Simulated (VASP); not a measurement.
Level of theory: PW91 GGA, VASP's PBE PAW potentials (set 64) (plane waves; VASP).

VASP ran on this input.

### KPOINTS
```
Automatic mesh
0
Gamma
5 5 5
0 0 0
```

INCAR:
```
LCHARG=F
SIGMA=0.05
LREAL=F
EDIFF=1E-7   # SCF stop (eV)
PREC=Accurate
LWAVE=F
ALGO=Normal
ISMEAR=0   # Gaussian
SYSTEM=K2S
ISIF=2
LASPH=T
GGA=91
NELM=100
ENCUT=520   # plane-wave cut-off (eV)
```

**POSCAR**
```
K2S
5.2677560
  0.0000000000   0.7071068021   0.7071068021
  0.7071068021   0.0000000000   0.7071068021
  0.7071068021   0.7071068021   0.0000000000
K S
2 1
Direct
  0.2500000000   0.2500000000   0.2500000000
  0.7500000000   0.7500000000   0.7500000000
  0.0000000000   1.0000000000   0.0000000000
```

POTCAR, in this order: K_sv S (PBE.64 set). Program: vasp_std.

What VASP printed:

File OSZICAR:
```
       N       E                     dE             d eps       ncg     rms          rms(c)
DAV:   1     0.162986315590E+03    0.16299E+03   -0.11135E+04   320   0.129E+03
DAV:   2     0.106440854556E+01   -0.16192E+03   -0.15873E+03   368   0.346E+02
DAV:   3    -0.107457093958E+02   -0.11810E+02   -0.11794E+02   616   0.759E+01
DAV:   4    -0.109785824882E+02   -0.23287E+00   -0.23281E+00   432   0.103E+01
DAV:   5    -0.109914579287E+02   -0.12875E-01   -0.12875E-01   536   0.144E+00    0.526E+00
DAV:   6    -0.958801996165E+01    0.14034E+01   -0.43346E+00   384   0.873E+00    0.469E+00
DAV:   7    -0.950518387427E+01    0.82836E-01   -0.10706E+00   392   0.380E+00    0.365E+00
DAV:   8    -0.951981720781E+01   -0.14633E-01   -0.21970E-01   368   0.207E+00    0.521E-01
DAV:   9    -0.951473041295E+01    0.50868E-02   -0.64296E-02   424   0.871E-01    0.485E-01
DAV:  10    -0.951983637479E+01   -0.51060E-02   -0.73515E-03   336   0.406E-01    0.106E-01
DAV:  11    -0.952019395111E+01   -0.35758E-03   -0.22135E-03   448   0.173E-01    0.423E-02
DAV:  12    -0.952047437573E+01   -0.28042E-03   -0.10356E-03   352   0.123E-01    0.519E-02
DAV:  13    -0.952046558020E+01    0.87955E-05   -0.67716E-05   488   0.297E-02    0.190E-02
DAV:  14    -0.952046445449E+01    0.11257E-05   -0.15899E-05   416   0.129E-02    0.282E-03
DAV:  15    -0.952046461147E+01   -0.15698E-06   -0.43851E-07   368   0.375E-03    0.276E-03
DAV:  16    -0.952046472252E+01   -0.11105E-06   -0.20193E-07   288   0.208E-03    0.129E-03
DAV:  17    -0.952046475708E+01   -0.34559E-07   -0.44610E-08   304   0.904E-04
   1 F= -.95204648E+01 E0= -.95204648E+01  d E =-.199737E-15
```

OUTCAR:
```
------------------------ aborting loop because EDIFF is reached ----------------------------------------
  FORCE on cell =-STRESS in cart. coord.  units (eV):
  Direction    XX          YY          ZZ          XY          YZ          ZX
  --------------------------------------------------------------------------------------
  Total        0.0396245      0.0396245      0.0396245     -0.0000000     -0.0000000      0.0000000
  in kB        0.6142033      0.6142033      0.6142033     -0.0000000     -0.0000000      0.0000000
  external PRESSURE =       0.6142033 kB  Pullay stress =       0.0000000 kB
  volume of cell :      103.36
      direct lattice vectors                 reciprocal lattice vectors
     0.000000000  3.724866099  3.724866099    -0.134233013  0.134233013  0.134233013
     3.724866099  0.000000000  3.724866099     0.134233013 -0.134233013  0.134233013
     3.724866099  3.724866099  0.000000000     0.134233013  0.134233013 -0.134233013
  FREE ENERGIE OF THE ION-ELECTRON SYSTEM (eV)
  ---------------------------------------------------
  free  energy   TOTEN  =        -9.5204647571 eV

  energy  without entropy=       -9.5204647571  energy(sigma->0) =       -9.52046476
```
(Selected blocks of OUTCAR.)

The compound is K2S in the antifluorite structure. It was relaxed first.
